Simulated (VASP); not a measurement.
# Al7C6N7 in VASP: further runs, part 2 of 2

VASP 6.6.1.

## 3. Single point, PBE

INCAR

```
SYSTEM = Al7C6N7
ALGO = Normal ; EDIFF = 1E-6
ENCUT = 520 ; GGA = PE
GGA_COMPAT = .FALSE. ; ISIF = 2
ISMEAR = -1 ; ISYM = -1
LASPH = .TRUE. ; LCHARG = .TRUE.
LELF = .TRUE. ; LREAL = Auto
LVHAR = .TRUE. ; LWAVE = .FALSE.
NBANDS = 56 ; NELM = 120
PREC = Accurate ; SIGMA = 0.1379
```

KPOINTS

```
explicit points
1
Reciprocal
  0.25000000   0.25000000   0.25000000 1
```

POSCAR

```
Al7C6N7
1.0
    5.8984000000      0.2046430000     -0.2479320000
    0.2046430000      6.1394710000      0.1573230000
   -0.2479320000      0.1573230000      6.0818960000
C Al N
6 7 7
Direct
    0.9451140031      0.1868561501      0.1881614278
    1.0550639567      0.5586806976      0.6589602640
    0.4716393220      1.0115794595      0.9937806837
    0.4443753127      0.2210025393      0.6643594493
    1.0252812923      0.9561077375      0.2435221358
    0.8930074321      0.9703332983      0.6890355200
    0.3241326241      0.0625115919      0.2346346170
    0.3916855800      0.7434361471      0.7303866729
    0.6823212440      0.2241668924      0.9350419117
    0.7577030398      0.2109698501      0.4797207023
    0.5864880310      0.7271721470      0.1695049121
    0.1631572198      0.5830598091      0.2184818973
    0.2802475999      0.2754975774      0.8897040072
    0.8963990193      0.7697459634      0.2230010604
    0.0453246682      0.8709230104      0.8005635438
    0.3991056424      0.5988228473      0.4250384178
    0.1450014246      0.3193119011      0.1271290050
    0.4459303200      0.0856243932      0.5034801170
    0.8941582752      0.4407404078      0.6299130808
    0.4814423479      0.5138168621      0.9534935740
```

Potentials or basis: VASP PAW PBE potentials, release 64 (C, Al, N).

On the command line:

```
$ cat potpaw_PBE.64/C/POTCAR potpaw_PBE.64/Al/POTCAR potpaw_PBE.64/N/POTCAR > POTCAR
$ mpirun -np 1 vasp_std > vasp.out
```

OUTCAR:

```text
SYSTEM = Al7C6N7
   EDIFF = 1E-6
   ENCUT = 520
   GGA = PE
   ISIF = 2
   ISMEAR = -1
   ISYM = -1
   LASPH = .TRUE.
   LREAL = Auto
   NELM = 120
   PREC = Accurate

 ion  position               nearest neighbor table
   1  0.945  0.187  0.188-   5 1.48  17 1.54   9 2.09  10 2.17   7 2.31
   2  0.055  0.559  0.659-  19 1.24   8 2.38  13 2.43
   3  0.472  0.012  0.994-   7 1.80   9 1.90  13 1.96  11 2.05   8 2.40
   4  0.444  0.221  0.664-  18 1.32  13 1.78   9 2.08  10 2.24
[... 231 lines left out ...]
  Total       13.3209616     -3.2096745     13.7293553     -5.9401601      5.3756583     -1.5021640
  in kB       97.2546993    -23.4334382    100.2363317    -43.3683769     39.2470189    -10.9671141
  external PRESSURE =      58.0191976 kB  Pullay stress =       0.0000000 kB

 VOLUME and BASIS-vectors are now :
 -----------------------------------------------------------------------------
  energy-cutoff  :      520.00
  volume of cell :      219.45
      direct lattice vectors                 reciprocal lattice vectors
     5.898400000  0.204643000 -0.247932000     0.170038166 -0.005849273  0.007083010
     0.204643000  6.139471000  0.157323000    -0.005849273  0.163189733 -0.004459747
    -0.247932000  0.157323000  6.081896000     0.007083010 -0.004459747  0.164826516

 POSITION                                       TOTAL-FORCE (eV/Angst)
 -----------------------------------------------------------------------------------
      5.56625      1.37021      0.93945        -1.550763     -0.563465     -0.156176
      0.27574      3.54494      4.08197        -1.878670     -3.980349     -0.004687
      2.53790      0.32395      5.92896         0.867345     -2.944595     -1.536606
      2.50161      1.55230      3.96516         2.082200     -0.913024     -3.698318
      0.28440      5.91348      1.62523        -2.913851     -1.223919     -1.691896
      5.29505      6.24848      4.12189         0.576782      0.605332      0.518736
[... 12 lines left out ...]
      5.20812      2.98800      3.67871         2.054891      2.078642     -0.137347
      2.70849      3.40309      5.76052         0.763312      1.375065      0.919820
 -----------------------------------------------------------------------------------
    total drift:                               -0.002509      0.003068      0.008954

  FREE ENERGIE OF THE ION-ELECTRON SYSTEM (eV)
  ---------------------------------------------------
  free  energy   TOTEN  =      -134.7441927147 eV

  energy  without entropy=     -134.6950101889  energy(sigma->0) =     -134.71960145
```

It took 54 s on 1 thread of AMD EPYC 7R43 (Zen 3), shared host; peak memory 0.29 GiB.

Results:

* Free energy: -134.7442 eV
* Pressure: 5.8 GPa
* Largest force: 4.585 eV/Å

Forces in eV/Å, atoms in the order of the input:
```
C   -1.551 -0.563 -0.156
C   -1.879 -3.980 -0.005
C    0.867 -2.945 -1.537
C    2.082 -0.913 -3.698
C   -2.914 -1.224 -1.692
C    0.577  0.605  0.519
Al  -1.466 -0.475  1.959
Al  -0.394 -0.996 -0.776
Al   1.526  1.464  0.805
Al  -0.951  0.112 -0.234
Al  -0.068 -1.627 -0.148
Al  -0.087  1.713  1.015
Al  -1.410  2.664 -0.338
N    2.371  1.347  0.881
N   -0.324  0.701 -0.619
N    2.550  2.116  0.467
N   -3.492 -1.636  2.480
N    1.744  0.182  0.294
N    2.055  2.079 -0.137
N    0.763  1.375  0.920
```

Stress tensor (GPa, compression positive):
```
 9.73 -4.34 -1.10
-4.34 -2.34  3.92
-1.10  3.92 10.02
```

Caveat: the atoms stand as in a frame of molecular dynamics.

## 4. Single point, PBE

INCAR

```
SYSTEM = Al7C6N7
PREC = Accurate
ENCUT = 520
EDIFF = 1E-6
ISMEAR = -1
SIGMA = 0.1379
LREAL = Auto
LASPH = .True.
NELM = 120
ALGO = Normal
ISIF = 2
LWAVE = .False.
LCHARG = .False.
GGA = PE
NBANDS = 56
ISYM = -1
GGA_COMPAT = .False.
```

KPOINTS is that of step 3.

POSCAR

```
Al7C6N7
1.0
    5.8984000000      0.2046430000     -0.2479320000
    0.2046430000      6.1394710000      0.1573230000
   -0.2479320000      0.1573230000      6.0818960000
C Al N
6 7 7
Direct
    0.9670054553      0.1920706356      0.1511095336
    0.9410462379      0.4869197282      0.7539197979
    0.5351996380      1.0109073798      0.9362432595
    0.4869667786      0.2498102113      0.6638705686
    0.9964379445      0.9429153738      0.2263709503
    0.9842171306      1.0490855624      0.6582665395
    0.3455958682      0.0600730666      0.2418614853
    0.4909078221      0.8022329712      0.7055808025
    0.7242186735      0.2495767017      0.9028546080
    0.7517428352      0.2196013097      0.3889082891
    0.5940269375      0.7102362516      0.1436577983
    0.1997176779      0.6002380226      0.2229250807
    0.2178271292      0.3374879265      0.8402831457
    0.9141635735      0.7491985611      0.2017313742
    0.1304606407      0.9151109980      0.7151319852
    0.4545919644      0.7497384052      0.4022472268
    0.1812324721      0.3151368476      0.1771419727
    0.4872237829      0.1196663115      0.4924722659
    0.8137869406      0.4600537891      0.5975496427
    0.4813375617      0.5427671544      0.9131050954
```

On the command line:

```
$ cat potpaw_PBE.64/C/POTCAR potpaw_PBE.64/Al/POTCAR potpaw_PBE.64/N/POTCAR > POTCAR
$ mpirun -np 1 vasp_std > vasp.out
```

Run time: 58 s. Hardware: 1 thread of AMD EPYC 7R43 (Zen 3), shared host; peak memory 0.28 GiB.

The run converged. Its results:

- Free energy: -133.9950 eV
- Pressure: 5.7 GPa
- Largest force: 4.942 eV/Å

Forces on the atoms (eV/Å):
```
C   -1.401 -1.179  0.951
C    0.334  1.657  0.356
C   -1.185 -0.027  1.853
C   -2.273 -1.653 -0.884
C    2.566  2.360 -1.928
C   -1.366  0.871 -0.601
Al  -0.429 -3.176 -1.203
Al  -1.902 -0.564 -0.114
Al  -0.626  1.404  0.609
Al   1.222  0.420  1.620
Al   1.689  0.737 -0.590
Al   0.701  1.186  1.285
Al   4.584 -0.019  1.847
N    0.118  0.792  0.240
N    1.482 -1.781 -0.055
N   -1.400 -2.674 -2.130
N   -2.017 -0.832 -1.660
N    1.842  2.103  0.608
N   -1.233 -0.231 -2.188
N   -0.706  0.607  1.983
```

Stress tensor (GPa, compression positive):
```
10.69 -3.54  6.81
-3.54  4.46  2.23
 6.81  2.23  1.92
```

Levels at points of the mesh, in eV from the Fermi level:
| k point | band 38 | band 39 | band 40 | band 41 | band 42 | band 43 |
| --- | --- | --- | --- | --- | --- | --- |
| (0.25, 0.25, 0.25) | -1.06 | -0.73 | -0.30 | 0.29 | 0.84 | 1.49 |

Caveat: the atoms stand as in a frame of molecular dynamics.

## 5. Overview

| cell | pressure (GPa) | largest force (eV/Å) |
| --- | --- | --- |
| as given, atomic positions A | 2.7 | 5.68 |
| as given, atomic positions B | 5.8 | 4.58 |
| as given, atomic positions C | 5.7 | 4.94 |

Alike in all rows: task single point; level PBE; potentials or basis VASP PAW PBE potentials, release 64 (C, Al, N); no spin polarisation; k mesh 1 × 1 × 1, shifted; cutoff (eV) 520; smearing fermi-dirac 0.1379 eV.

Caveats: the atoms stand as in a frame of molecular dynamics.

Total energies depend on the potentials used, so only differences within one code and one set of settings carry meaning.
